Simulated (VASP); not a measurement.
Set up this calculation in VASP 6.6.1, as the native input.

| Quantity | Value |
| --- | --- |
| Task | single point |
| Functional | vdW-DF |
| Potentials or basis | VASP PAW PBE potentials, release 64 (Cu, C) |
| Cutoff | 520 eV |
| k mesh | 12 × 12 × 1 |
| Occupations | fermi-dirac, width 0.05 eV |
| Spin | no spin polarisation |
| Further INCAR settings | ALGO = Normal; EDIFF = 1e-06 |

The structure of Cu5C2 lies in POSCAR:

```
Cu5C2
1.0
    2.5560000000      0.0000000000      0.0000000000
   -1.2780000000      2.2135609321      0.0000000000
    0.0000000000      0.0000000000     25.3480000000
Cu C
5 2
Direct
    0.0000000000      0.0000000000      0.2564304876
    0.3333333333      0.6666666667      0.3387643996
    0.6666666667      0.3333333333      0.4210983115
    0.0000000000      0.0000000000      0.5034322234
    0.3333333333      0.6666666667      0.5857661354
    0.3333333333      0.6666666667      0.7435695124
    0.6666666667      0.3333333333      0.7435695124
```

The cell was built by a generator and needn't be a form met in nature.

These files were run (other wordings do the same):

INCAR

```
SYSTEM = Cu5C2
PREC = Accurate
ENCUT = 520
EDIFF = 1E-6
ISMEAR = -1
SIGMA = 0.05
LREAL = .FALSE.
LASPH = .TRUE.
NELM = 60
ALGO = Normal
ISIF = 2
LWAVE = .FALSE.
LCHARG = .FALSE.
GGA = RE
LUSE_VDW = .TRUE.
AGGAC = 0.0
```

KPOINTS

```
Automatic mesh
0
G
  12 12 1
  0 0 0
```

Potentials or basis: VASP PAW PBE potentials, release 64 (Cu, C).

Run with:

```sh
$ cat potpaw_PBE.64/Cu/POTCAR potpaw_PBE.64/C/POTCAR > POTCAR
$ mpirun -np 1 vasp_std > vasp.out
```

Results of the run:

```yaml
Largest_force: 0.318 eV/Å
Band_gap_on_the_k_mesh: none (metal or under the smearing width)
```

Caveat: the PAW data sets were made with another functional, which shifts forces and pressure a little.

It took 8.5 min on 1 thread of Intel(R) Xeon(R) Platinum 8259CL CPU @ 2.50GHz (Skylake/Cascade Lake) (shared host), peak memory 0.67 GiB.
